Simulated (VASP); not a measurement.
# Sr2C (Fm-3m) in VASP: single point with PBEsol

Aim: the single point of Sr2C with PBEsol.

Program: VASP 6.6.1. These are calculated values, not measurements. Logs are shortened: lines on timing, memory, paths and dates and some standing lists are left out, and cuts for length are marked.

### Step 1. The structure

Symmetry: Fm-3m, No. 225, cubic system. The conventional cell has a = 6.327 Å, b = 6.327 Å, c = 6.327 Å, α = 90.00°, β = 90.00°, γ = 90.00°. C (site symmetry m-3m) has 8 Sr at 2.74 Å as nearest neighbours. Sr (site symmetry -43m) has 4 C at 2.74 Å as nearest neighbours.

The cell was built by a generator and needn't be a form met in nature.

### Step 2. Single point, PBEsol

File INCAR:

```
SYSTEM = Sr2C
  PREC = Accurate
  ENCUT = 520
  EDIFF = 1E-6
  ISMEAR = 0
  SIGMA = 0.1
  LREAL = .FALSE.
  LASPH = .TRUE.
  NELM = 80
  ALGO = Normal
  ISIF = 2
  LWAVE = .FALSE.
  LCHARG = .FALSE.
  GGA = PS
  NBANDS = 19
```

File KPOINTS:

```
regular mesh
0
G
  6 6 6
  0 0 0
```

File POSCAR:

```
Sr2C
1.0
    0.0000000000      3.1636500000      3.1636500000
    3.1636500000      0.0000000000      3.1636500000
    3.1636500000      3.1636500000      0.0000000000
C Sr
1 2
Direct
    0.0000000000      0.0000000000      0.0000000000
    0.2500000000      0.2500000000      0.2500000000
    0.7500000000      0.7500000000      0.7500000000
```

Potentials or basis: VASP PAW PBE potentials, release 64 (C, Sr_sv).

On the command line:

```bash
$ cat potpaw_PBE.64/C/POTCAR potpaw_PBE.64/Sr_sv/POTCAR > POTCAR
$ mpirun -np 1 vasp_std > vasp.out
```

OUTCAR:

```text
SYSTEM = Sr2C
   PREC = Accurate
   ENCUT = 520
   EDIFF = 1E-6
   ISMEAR = 0
   LREAL = .FALSE.
   LASPH = .TRUE.
   NELM = 80
   ISIF = 2
   GGA = PS

 ion  position               nearest neighbor table
   1  0.000  0.000  0.000-   3 2.74   3 2.74   3 2.74   2 2.74   3 2.74   2 2.74   2 2.74   2 2.74

   2  0.250  0.250  0.250-   1 2.74   1 2.74   1 2.74   1 2.74   3 3.16   3 3.16   3 3.16   3 3.16
                             3 3.16   3 3.16
   3  0.750  0.750  0.750-   1 2.74   1 2.74   1 2.74   1 2.74   2 3.16   2 3.16   2 3.16   2 3.16
                             2 3.16   2 3.16

  LATTYP: Found a face centered cubic cell.
 ALAT       =     6.3273000000

  Lattice vectors:

 A1 = (   0.0000000000,   3.1636500000,   3.1636500000)
 A2 = (   3.1636500000,   0.0000000000,   3.1636500000)
 A3 = (   3.1636500000,   3.1636500000,   0.0000000000)

Analysis of symmetry for initial positions (statically):
=====================================================================
 Subroutine PRICEL returns:
 Original cell was already a primitive cell.

 Routine SETGRP: Setting up the symmetry group for a
 face centered cubic supercell.

 Subroutine GETGRP returns: Found 48 space group operations
 (whereof 48 operations were pure point group operations)
 out of a pool of 48 trial point group operations.

The static configuration has the point symmetry O_h .

Analysis of symmetry for dynamics (positions and initial velocities):
=====================================================================
 Subroutine PRICEL returns:
 Original cell was already a primitive cell.

 Routine SETGRP: Setting up the symmetry group for a
 face centered cubic supercell.

 Subroutine GETGRP returns: Found 48 space group operations
 (whereof 48 operations were pure point group operations)
 out of a pool of 48 trial point group operations.

The dynamic configuration has the point symmetry O_h .

 Subroutine INISYM returns: Found 48 space group operations
 (whereof 48 operations are pure point group operations),
 and found     1 'primitive' translations

----------------------------------------------------------------------------------------

                                     Primitive cell

  volume of cell :      63.3279

  direct lattice vectors                    reciprocal lattice vectors
     0.000000000  3.163650000  3.163650000    -0.158045296  0.158045296  0.158045296
     3.163650000  0.000000000  3.163650000     0.158045296 -0.158045296  0.158045296
     3.163650000  3.163650000  0.000000000     0.158045296  0.158045296 -0.158045296

  length of vectors
     4.474076737  4.474076737  4.474076737     0.273742482  0.273742482  0.273742482

  position of ions in fractional coordinates (direct lattice)
     0.000000000  0.000000000  0.000000000
     0.250000000  0.250000000  0.250000000
     0.750000000  0.750000000  0.750000000

  ion indices of the primitive-cell ions
   primitive index   ion index
                 1           1
                 2           2
                 3           3

----------------------------------------------------------------------------------------

 KPOINTS: regular mesh

Automatic generation of k-mesh.
 Grid dimensions read from file:
 generate k-points for:    6    6    6

 Generating k-lattice:

  Cartesian coordinates                     Fractional coordinates (reciprocal lattice)
    -0.026340883  0.026340883  0.026340883     0.166666667  0.000000000  0.000000000
     0.026340883 -0.026340883  0.026340883     0.000000000  0.166666667  0.000000000
     0.026340883  0.026340883 -0.026340883     0.000000000  0.000000000  0.166666667

  Length of vectors
     0.045623747  0.045623747  0.045623747

  Shift w.r.t. Gamma in fractional coordinates (k-lattice)
     0.000000000  0.000000000  0.000000000

 Subroutine IBZKPT returns following result:
 ===========================================

 Found     16 irreducible k-points:

 Following reciprocal coordinates:
            Coordinates               Weight
  0.000000  0.000000  0.000000      1.000000
  0.166667  0.000000  0.000000      8.000000
  0.333333  0.000000  0.000000      8.000000
  0.500000  0.000000  0.000000      4.000000
  0.166667  0.166667  0.000000      6.000000
  0.333333  0.166667  0.000000     24.000000
[... 8 lines left out ...]
 -0.333333  0.333333  0.166667     24.000000
 -0.333333  0.500000  0.166667     12.000000
   k-points           NKPTS =     16   k-points in BZ     NKDIM =     16   number of bands    NBANDS=     19
   number of dos      NEDOS =    301   number of ions     NIONS =      3
   total plane-waves  NPLWV =  46656
   dimension x,y,z NGX =    36 NGY =   36 NGZ =   36
   dimension x,y,z NGXF=    72 NGYF=   72 NGZF=   72
   ions per type =               1   2
   NGX,Y,Z   is equivalent  to a cutoff of  13.38, 13.38, 13.38 a.u.
   NGXF,Y,Z  is equivalent  to a cutoff of  26.75, 26.75, 26.75 a.u.
 SYSTEM =  Sr2C
   PREC   = accura    normal or accurate (medium, high low for compatibility)
   ISTART =      0    job   : 0-new  1-cont  2-samecut
   ICHARG =      2    charge: 1-file 2-atom 10-const
   ISPIN  =      1    spin polarized calculation?
   LNONCOLLINEAR =      F non collinear calculations
   LSORBIT =      F    spin-orbit coupling
   LASPH  =      T    aspherical Exc in radial PAW
   ENCUT  =  520.0 eV  38.22 Ry    6.18 a.u.   8.32  8.32  8.32*2*pi/ulx,y,z
   NELM   =     80;   NELMIN=  2; NELMDL= -5     # of ELM steps
   EDIFF  = 0.1E-05   stopping-criterion for ELM
   LREAL  =      F    real-space projection
   EDIFFG = 0.1E-04   stopping-criterion for IOM
   NSW    =      0    number of steps for IOM
   IBRION =     -1    ionic relax: 0-MD 1-quasi-New 2-CG
   NFREE  =      0    steps in history (QN), initial steepest desc. (CG)
   ISIF   =      2    stress and relaxation
   ISYM   =      2    0-nonsym 1-usesym 2-fastsym
   POTIM  = 0.5000    time-step for ionic-motion
   TEBEG  =    0.0;   TEEND  =   0.0 temperature during run
   PSTRESS=    0.0 pullay stress
   NELECT =      24.0000    total number of electrons
   NUPDOWN=      -1.0000    fix difference up-down
   EMIN   =  10.00;   EMAX   =-10.00  energy-range for DOS
   EFERMI =   0.00;   METHOD = LEGACY
   ISMEAR =     0;   SIGMA  =   0.10  broadening in eV -4-tet -1-fermi 0-gaus
   EFERMI_NEDOS =   21; number of points for ismear=-14 and -15
   IALGO  =     38    algorithm
   IMIX   =      4    mixing-type and parameters
     AMIX     =   0.40;   BMIX     =  1.00
     AMIX_MAG =   1.60;   BMIX_MAG =  1.00
  volume/ion in A,a.u.               =      21.11       142.45
  Fermi-wavevector in a.u.,A,eV,Ry     =   1.184714  2.238785 19.096416  1.403547
  Thomas-Fermi vector in A             =   2.320922
   LORBIT       =      0    0 simple, 1 ext, 2 COOP (PROOUT), +10 PAW based schemes
   GGA     = PS    functional components
   LHFCALC =     F    Hartree Fock is set to
   AEXX    =    0.0000 exact exchange contribution
   IVDW    =     0    specifies the selected vdW correction
   LEPSILON=     F    determine dielectric tensor
   LRPA    =     F    only Hartree local field effects (RPA)
 non-spin polarized calculation
 Gauss-broadening in eV      SIGMA  =   0.10
  energy-cutoff  :      520.00
  volume of cell :       63.33
 maximum number of plane-waves:      1724
 NGX is ok and might be reduce to    36
   NGX = 17   NGY = 17   NGZ = 17

 number of electron      24.0000000 magnetization

 Free energy of the ion-electron system (eV)
  ---------------------------------------------------
  ext. energy  EPLUGINS =         0.00000000
  ---------------------------------------------------
  free energy    TOTEN  =       -11.37320345 eV

  energy without entropy =      -11.36993123  energy(sigma->0) =      -11.37156734

 E-fermi :   3.8181     XC(G=0): -10.0596

 val. band max:        3.6526359189   @ k =   0.5000   0.5000   0.0000
 cond. band min:       3.8623591257   @ k =   0.5000   0.5000   0.0000
 fundamental gap:      0.2097232067
 Fermi energy:         3.8180500308

 k-point     1 :       0.0000    0.0000    0.0000
  band No.  band energies     occupation
      1     -31.2630      2.00000
      2     -30.7359      2.00000
      3     -13.6449      2.00000
      4     -13.6449      2.00000
      5     -13.6449      2.00000
      6     -12.6113      2.00000
[... 11 lines left out ...]
     18       9.6913      0.00000
     19      12.5082      0.00000

 k-point     2 :       0.1667    0.0000    0.0000
  band No.  band energies     occupation
      1     -31.2267      2.00000
      2     -30.7702      2.00000
      3     -13.6192      2.00000
      4     -13.5916      2.00000
      5     -13.5916      2.00000
      6     -12.7556      2.00000
[... 11 lines left out ...]
     18       9.4891      0.00000
     19      12.3794      0.00000

 k-point     3 :       0.3333    0.0000    0.0000
  band No.  band energies     occupation
      1     -31.1283      2.00000
      2     -30.8647      2.00000
      3     -13.5333      2.00000
      4     -13.4360      2.00000
      5     -13.4360      2.00000
      6     -13.0626      2.00000
[... 11 lines left out ...]
     18       8.8350      0.00000
     19      10.4141      0.00000

 k-point     4 :       0.5000    0.0000    0.0000
  band No.  band energies     occupation
      1     -30.9956      2.00000
      2     -30.9954      2.00000
      3     -13.3991      2.00000
      4     -13.3008      2.00000
      5     -13.2096      2.00000
      6     -13.2096      2.00000
[... 231 lines left out ...]
     18       9.4905      0.00000
     19      10.3604      0.00000

 k-point    15 :      -0.3333    0.3333    0.1667
  band No.  band energies     occupation
      1     -30.9918      2.00000
      2     -30.9917      2.00000
      3     -14.0351      2.00000
      4     -13.9494      2.00000
      5     -13.2322      2.00000
      6     -13.2299      2.00000
[... 11 lines left out ...]
     18       9.2771      0.00000
     19      10.1936      0.00000

 k-point    16 :      -0.3333    0.5000    0.1667
  band No.  band energies     occupation
      1     -31.0340      2.00000
      2     -30.9465      2.00000
      3     -14.2002      2.00000
      4     -14.0041      2.00000
      5     -13.5819      2.00000
      6     -12.8478      2.00000
[... 11 lines left out ...]
     18       8.8901      0.00000
     19      10.1954      0.00000

------------------------ aborting loop because EDIFF is reached ----------------------------------------

  FORCE on cell =-STRESS in cart. coord.  units (eV):
  Direction    XX          YY          ZZ          XY          YZ          ZX
  --------------------------------------------------------------------------------------
  -------------------------------------------------------------------------------------
  Total        2.9625439      2.9625439      2.9625439     -0.0000000      0.0000000      0.0000000
  in kB       74.9514577     74.9514577     74.9514577     -0.0000000      0.0000000      0.0000000
  external PRESSURE =      74.9514577 kB  Pullay stress =       0.0000000 kB

 VOLUME and BASIS-vectors are now :
 -----------------------------------------------------------------------------
  energy-cutoff  :      520.00
  volume of cell :       63.33
      direct lattice vectors                 reciprocal lattice vectors
     0.000000000  3.163650000  3.163650000    -0.158045296  0.158045296  0.158045296
     3.163650000  0.000000000  3.163650000     0.158045296 -0.158045296  0.158045296
     3.163650000  3.163650000  0.000000000     0.158045296  0.158045296 -0.158045296

 POSITION                                       TOTAL-FORCE (eV/Angst)
 -----------------------------------------------------------------------------------
      0.00000      0.00000      0.00000         0.000000      0.000000      0.000000
      1.58183      1.58183      1.58183         0.000000      0.000000      0.000000
      4.74547      4.74547      4.74547        -0.000000     -0.000000     -0.000000
 -----------------------------------------------------------------------------------
    total drift:                                0.000000      0.000000      0.000000

  FREE ENERGIE OF THE ION-ELECTRON SYSTEM (eV)
  ---------------------------------------------------
  free  energy   TOTEN  =       -11.3732034479 eV

  energy  without entropy=      -11.3699312269  energy(sigma->0) =      -11.37156734
```

Run time: 20 s. Hardware: 1 thread of Intel Xeon Platinum 8259CL at 2.50GHz (Skylake/Cascade Lake), shared host; peak memory 0.2 GiB.

What came out:

| Item | Value |
| --- | --- |
| Free energy | -11.3732 eV |
| Pressure | 7.5 GPa |
| Band gap on the k mesh | none (metal or under the smearing width) |

Caveat: the PAW data sets were made with another functional, which shifts forces and pressure a little.
